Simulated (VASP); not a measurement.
Input:

```xyz
8
Lattice="6.6249 0.0000 0.0000 0.0000 4.6845 0.0000 0.0000 0.0000 24.7046" Properties=species:S:1:pos:R:3 pbc="T T T"
Cd     0.0000     0.0000    15.8657
Cd     3.3125     2.3423    13.5235
Cd     0.0000     0.0000    11.1812
Cd     3.3125     2.3423     8.8389
Te     1.6562     0.0000    13.5235
Te     4.9687     2.3423    15.8657
Te     1.6562     0.0000     8.8389
Te     4.9687     2.3423    11.1812
```

Computed with PBE GGA, VASP's PBE PAW potentials (set 64) (plane waves; VASP). Numerical set-up: PREC = Normal, EDIFF = 1E-5, 400 eV cut-off, 3×4×1 Γ-centred mesh, Gaussian smearing of 0.050 eV, potentials Cd Te.

Q: The ions are relaxed. Give the cell that the relaxation ends in.

A: 
```xyz
8
Lattice="6.6249 0.0000 0.0000 0.0000 4.6845 0.0000 0.0000 0.0000 24.7046" Properties=species:S:1:pos:R:3 pbc="T T T"
Cd     6.2969     0.0000    15.2475
Cd     3.4753     2.3423    13.6968
Cd     0.1628     0.0000    11.0078
Cd     2.9844     2.3423     9.4571
Te     1.8038     0.0000    13.4239
Te     4.9864     2.3423    16.0904
Te     1.6739     0.0000     8.6142
Te     5.1162     2.3423    11.2807
```

Q: How much energy does the relaxation gain?

A: The energy (σ→0) changes by -105.3 meV/atom, in 18 ionic steps.

The cell is a thin slab with vacuum, built from CdTe (zinc blende): (110) face.
